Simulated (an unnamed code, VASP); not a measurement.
# TiTeS: VASP beside the unnamed code, part 2 of 2

Aim: how closely do two programs agree when they are given the same cell, functional and k mesh? The cell is taken from a series of runs on this material, whose earlier steps may have relaxed, scaled, displaced or heated it; both programs get it as it stands.

VASP 6.6.1 and the unnamed code.

So far: Starting point; VASP: zone-centre phonons, PBEsol.

**3. The unnamed code: zone-centre phonons, PBEsol**

Level of this step: the unnamed code beside VASP: Kohn-Sham DFT, plane waves, PBEsol (unnamed code).

The unnamed code runs on its PAW soft_1 files.

The same cell, functional, mesh and smearing now go to the unnamed code, which takes its cutoff from its data sets.

File input.yaml:

```yaml
crystal:
  lattice:
    - [3.4149973708, 0.0, 0.0]
    - [-1.7074986854, 2.957474477, 0.0]
    - [0.0, 0.0, 30.0]
  atoms:
    - { symbol: Ti, position: [0.0, 0.0, 0.3392532922] }
    - { symbol: S, position: [0.3333333333, 0.6666666667, 0.3825550802] }
    - { symbol: Te, position: [0.6666666667, 0.3333333333, 0.2748582945] }
  periodic: [true, true, false]
kpoints:
  mp_grid: { grid: [15, 15, 1] }
hamiltonian:
  xc: pbesol
  pseudopotentials: { kind: paw, paw: { folder: soft_1 }, xc_functional: pbe }
scf:
  occupations: { method: methfessel_paxton, width: 0.2 }
output:
  eigenvalues: true
phonons:
  method: dfpt
```

On the command line:

```
$ dft run input.yaml --threads 4 --pin off --max-ram 16384MiB --backend cpu --events-out ev --progress --plain --runs-dir out
```

Numbers of over 12 decimals in the logs are rounded to 6 here.

The log of the run:

```text
Engine: dft, aarch64-unknown-linux-gnu
Pseudopotentials: kind: paw
Pseudopotential: Ti, paw, valence charge 12, recommended cutoff 420 eV (normal), soft_1/Ti.paw
Pseudopotential: S, paw, valence charge 6, recommended cutoff 420 eV (normal), soft_1/S.paw
Pseudopotential: Te, paw, valence charge 16, recommended cutoff 420 eV (normal), soft_1/Te.paw
Functional definition: PBEsol
  exchange = pbesol_x
  correlation = pbesol_c
Crystal: 3 atoms, lattice volume = 302.993 Å³
Basis set: ecut = 420 eV, 5909 PW (Γ), exchange–correlation on 48×48×432 points (8 copies of the dense FFT grid, shifted against one another)
Bands: 21, of which v1, the nominal top of the filled ones, is band 17 counted from 1 (16 counted from 0)
Symmetry: 6 space group operations
k-points: 64 of 225 (irreducible under 2 space group operations, time reversal used)
Non-local potential: Ti, projectors of the file, l = 0: 3, l = 1: 2, l = 2: 3, l = 3: 1
Non-local potential: S, projectors of the file, l = 0: 2, l = 1: 2, l = 2: 1
Non-local potential: Te, projectors of the file, l = 0: 2, l = 1: 2, l = 2: 2, l = 3: 1
PAW form: soft (Blöchl's): semilocal exchange-correlation on the pseudo side does not see the compensation charge
PAW frozen core: Ti, regenerated for the run's functional, and the local potential with it (the file was generated under x = pbe(κ = 0.804, μ = 0.219515), c = pbe(β = 0.066725))
PAW frozen core: S, regenerated for the run's functional, and the local potential with it (the file was generated under x = pbe(κ = 0.804, μ = 0.219515), c = pbe(β = 0.066725))
PAW frozen core: Te, regenerated for the run's functional, and the local potential with it (the file was generated under x = pbe(κ = 0.804, μ = 0.219515), c = pbe(β = 0.066725))
PAW one-centre angular grid: Ti, 590 points (default); XC on 64 Gauss nodes
PAW one-centre angular grid: S, 110 points (default); XC on 64 Gauss nodes
PAW one-centre angular grid: Te, 590 points (default); XC on 64 Gauss nodes
Initial density: superposition of atomic densities (neutral atoms: chi_scale 0, normalization atom)
Initial wavefunctions: pseudopotential atomic-orbital guess
Functional: x = pbesol(κ = 0.804, μ = 0.123457), c = pbesol(β = 0.046)
SCF iter   1: F=—  HF=-10264.235123 eV  |F-HF|=—  |Δ(HF+E_count)|=         —  Δρ=1.87e-2  dr2=4.69e0  ethr=3.10e-3  ⟨swp⟩=15.5  Hψ=11803  notcnv=0
preconditioner: auto → LDOS  [metal: Δε(μ)=0.055 eV  Ē_g=7.163 eV  σ=0.200 eV  W_gap=0.23  n_scr=18 (ndim 8)  ℏωp=8.5 eV  f_vac=0.750  D(μ)=1.22/eV (n_scr^D=8)  β→1.0]
SCF iter   2: F=—  HF=-10265.674090 eV  |F-HF|=—  |Δ(HF+E_count)|=    1.44e0  S|Δr|=    0.00e0  Δρ=2.54e-2  dr2=2.17e1  ethr=3.10e-3  ⟨swp⟩=13.1  Hψ=16523  notcnv=0  recentre
automatic band count: the SCF goes on with 25 bands, as 21 were too few: they end inside the smearing window of the response
SCF iter   3: F=—  HF=-10263.521642 eV  |F-HF|=—  |Δ(HF+E_count)|=    2.15e0  S|Δr|=    0.00e0  Δρ=6.36e-3  dr2=5.09e-1  ethr=3.10e-3  ⟨swp⟩=6.0  Hψ=5109  notcnv=0  defer=114
SCF iter   4: F=—  HF=-10263.453193 eV  |F-HF|=—  |Δ(HF+E_count)|=   6.84e-2  S|Δr|=    0.00e0  Δρ=2.04e-3  dr2=1.87e-2  ethr=1.50e-3  ⟨swp⟩=2.1  Hψ=2797  notcnv=0  defer=185
SCF iter   5: F=—  HF=-10263.450358 eV  |F-HF|=—  |Δ(HF+E_count)|=   2.83e-3  S|Δr|=    0.00e0  Δρ=5.10e-4  dr2=3.28e-3  ethr=5.50e-5  ⟨swp⟩=4.0  Hψ=3250  notcnv=0  defer=185
SCF iter   6: F=—  HF=-10263.449893 eV  |F-HF|=—  |Δ(HF+E_count)|=   4.65e-4  S|Δr|=    0.00e0  Δρ=1.59e-4  dr2=8.54e-5  ethr=9.66e-6  ⟨swp⟩=3.2  Hψ=2658  notcnv=0  defer=185
SCF iter   7: F=—  HF=-10263.450010 eV  |F-HF|=—  |Δ(HF+E_count)|=   1.17e-4  S|Δr|=    0.00e0  Δρ=5.62e-5  dr2=2.90e-5  ethr=2.51e-7  ⟨swp⟩=3.3  Hψ=3224  notcnv=0  defer=185
SCF iter   8: F=—  HF=-10263.450011 eV  |F-HF|=—  |Δ(HF+E_count)|=   1.08e-6  S|Δr|=    0.00e0  Δρ=1.44e-5  dr2=2.58e-6  ethr=8.54e-8  ⟨swp⟩=3.3  Hψ=2795  notcnv=0  defer=185
SCF iter   9: F=—  HF=-10263.450005 eV  |F-HF|=—  |Δ(HF+E_count)|=   6.38e-6  S|Δr|=    0.00e0  Δρ=3.70e-6  dr2=1.19e-7  ethr=7.60e-9  ⟨swp⟩=3.0  Hψ=2683  notcnv=0  defer=185
SCF iter  10: F=—  HF=-10263.450005 eV  |F-HF|=—  |Δ(HF+E_count)|=   1.06e-7  S|Δr|=    0.00e0  Δρ=1.06e-6  dr2=6.68e-9  ethr=3.49e-10  ⟨swp⟩=3.6  Hψ=2999  notcnv=0  defer=185
SCF iter  11: F=—  HF=-10263.450005 eV  |F-HF|=—  |Δ(HF+E_count)|=   8.34e-9  S|Δr|=    0.00e0  Δρ=1.90e-7  dr2=1.04e-10  ethr=1.96e-11  ⟨swp⟩=3.8  Hψ=3327  notcnv=0  defer=185
SCF iter  12: F=-10263.450005 eV  HF=-10263.450005 eV  |F-HF|=2.55e-10  |Δ(HF+E_count)|=   3.54e-9  S|Δr|=    0.00e0  Δρ=3.67e-8  dr2=5.33e-12  ethr=1.00e-12  ⟨swp⟩=29.8  Hψ=19528  notcnv=0
SCF 1 converged in 12 iterations: F = -10263.450005 eV  dr2 = 5.33e-12
  greatest PAW one-centre occupation: 0.998 electrons in one spin orbital (limit 2), on the Ti atom at site 0 (counted from 0), in its partial waves of l = 0
DFPT response loops at Γ: preconditioner auto → none (partly filled bands, converged f_vac=0.758); β = 0.50; Broyden in place of MSR1
SCF converged after 12 iterations
Stability not checked: this state was not tested for a lower state beside it, because cold or Methfessel-Paxton smearing, or corrected tetrahedra, fill the levels in a way that the test cannot read (fill_not_monotonic; see scf.lower_state_search)
Free energy (F): -10263.450005 eV
Harris-Foulkes:  -10263.450005 eV  (|F-HF|=2.55e-10)
Internal energy: -10263.452885 eV  (E = F + TS)
E sigma→0 (E₀):  -10263.450725 eV
Entropy (-TS):   0.002880 eV (0.960 meV/atom)
Fermi energy:    -4.815778 eV
Step filling:    the computed levels leave a gap of 0.0000 eV = 0.0 smearing widths at the electron count; against every level under it full and every level over it empty, smearing changes F+E_penalty+E_count by +1.751 meV and its σ→0 estimate by +1.031 meV
--- Per-component energies (eV) ---
  E_band       = -932.956864
  E_kinetic    = 560.883561
  E_local      = -64035.566339  (includes V_loc(G=0)·N_el)
  E_nonlocal   = 165.123431
  E_hartree    = 31643.478607
  E_xc         = -326.121917
  E_vxc        = -331.190602  (∫ρ·V_xc dr)
  E_paw        = -6203.039097  (= ΣΔE_a)
  E_vpaw       = -579.164375  (= ΣTr[D̂ρ^β])
  E_aug_tail   = 0.000009  (compensation charges beyond the density's cutoff)
  E_ewald      = 27931.212714
  E_core_change = 0.576145  (= ΣΔE_core)
  E_smearing   = 0.002880  (= −TS)
  E_closure    = -0.000000  (closes the sum)
  Σ components = -10263.450005   (vs F -10263.450005, Δ=0.00e0)
--- Band table (eV; the first three rows and the last of 64) ---
  k-point 0: bands = [... 13 lower, -7.5905, -7.4010, -4.4342, -4.4342, -3.9233, -3.4037, -3.4037, -0.9830 (-0.9830°), ... 4 higher]
  k-point 1: bands = [... 13 lower, -7.5837, -7.1544, -4.6756, -4.5604, -4.0916, -3.3376, -3.3084, -1.3506 (-1.3506°), ... 4 higher]
  k-point 2: bands = [... 13 lower, -7.5707, -6.9226, -5.4708, -4.8121, -4.2566, -3.3329, -3.1617, -1.9105 (-1.9105°), ... 4 higher]
  k-point 63: bands = [... 13 lower, -8.2444, -8.1607, -7.1989, -6.8838, -4.3674, -3.6613, -3.1276, -2.2768, ... 4 higher]
  ° read free of the cell's end (the report's vacuum.weakly_bound_levels)
--- Phonons (Γ-DFPT): 6 representative perturbations + reference, on 64 of 225 k-points (Σ response iterations 28) ---
  k mesh reduced under 2 symmetry operations, with k and −k counted as one. Each operation leaves every solved perturbation unchanged. A smaller set is not used because it would not reduce the number of displacements times k-points to solve
  ASR residual: 6.781e-5 → 0.000e0 eV/Å²; symmetrization residual: 1.389e-5 eV/Å²
  ASR residual per site (eV/Å²): 2.41e-5 6.78e-5 4.19e-5
  Γ frequencies (cm⁻¹): 0.00 0.00 0.00 122.61 122.61 209.18 285.51 285.51 396.72
  non-analytic LO–TO correction: not included (Born effective charges unavailable; polar crystals: no LO–TO splitting at Γ)
```

Elapsed: 1.7 min, on 4 threads of Arm Neoverse V1, shared host; peak memory 1.8 GiB.

In the SCF lines HF is the Harris–Foulkes energy and dr2 the Hartree energy of the density residual, in eV; the loop may stop once dr2 is under the threshold and the program's other checks hold. Hψ counts applications of the Hamiltonian.

**4. Side by side**

Known differences besides the potentials themselves: the unnamed code cuts the interaction across the vacuum, VASP repeats the sheet without a dipole correction; the data sets hold 34 valence electrons in the unnamed code (on its PAW soft_1 files) and 24 in VASP; the cutoff is 420 eV in the unnamed code and 500 eV in VASP; the unnamed code makes its cores anew for this functional, VASP keeps those of its PBE data sets. Total energies have different zeros and are not compared.

Both answers:

```
                  quantity  unnamed  VASP  difference
optical mode 1 to 2 (cm⁻¹)   122.6  122.7     -0.08 %
     optical mode 3 (cm⁻¹)   209.2  209.4     -0.10 %
optical mode 4 to 5 (cm⁻¹)   285.5  286.1     -0.21 %
     optical mode 6 (cm⁻¹)   396.7  397.4     -0.17 %
```

Modes are paired by rising frequency, not by their patterns, so a pair may set unlike modes beside each other; they are those without the splitting of longitudinal modes. Where the cell holds vacuum, a pressure given here is an average over it and none of the material.

**5. Outcome**

```
r.m.s. difference of the optical zone-centre modes, each program's sorted by frequency (zone-centre phonons, PBEsol) : 0.45 cm⁻¹
```

**Reading.** The r.m.s. difference of the optical zone-centre modes, each program's sorted by frequency is 0.45 cm⁻¹ (zone-centre phonons, PBEsol). The data sets hold unlike numbers of valence electrons (34 in the unnamed code and 24 in VASP), so part of the differences may come from the potentials. Such differences can come from data sets, numerical settings and the points named under the comparisons, not from the functional's error against experiment.

[Lines on the potential files, build, host, timing and source positions are cut from VASP's logs without a mark.]

[Logs are printed without paths, hosts, clocks, repeated set-up lines and the standing remarks that a program may print on its own settings, such as how far it seeks lower states.]

[Hosts, paths, dates, database ids (printed as entryN), source tags and the programs' standing remarks are cut or masked in the printed files.]

[VASP runs that did not converge can be left out without a line of their own.]
